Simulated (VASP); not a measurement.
```
Rh
1.0
    0.00000     1.88737     1.88737
    1.88737     0.00000     1.88737
    1.88737     1.88737     0.00000
Rh
1
Direct
  0.00000   0.00000   0.00000
```

The numbers are results of PBEsol GGA, VASP's PBE PAW potentials (set 64) (plane waves; VASP), not measurements. Run with 480 eV cut-off, 16×16×16 Γ-centred mesh, first-order Methfessel-Paxton smearing of 0.10 eV, potentials Rh_pv.

Each relaxation starts from this cell; other phases were not tried. The starting cell is not at zero pressure: at this level it is already compressed, at 1.2 GPa, so the volume changes are smaller than those counted from zero pressure.

The cell is relaxed at 2 GPa. What happens?

The volume per atom goes from 13.45 to 13.41 Å³ (-0.2 %), and the conventional cubic cell (four atoms) becomes a = b = c = 3.7716 Å, α = β = γ = 90.00°, space group Fm-3m.

The cell is relaxed at 5 GPa. What happens?

The volume per atom goes from 13.45 to 13.29 Å³ (-1.2 %), and the conventional cubic cell becomes a = b = c = 3.760 Å, α = β = γ = 90.00°, space group Fm-3m.

Failed runs are left out, and for metals the shear rows, which the mesh's noise covers.

The crystal is elemental Rh in the fcc structure.
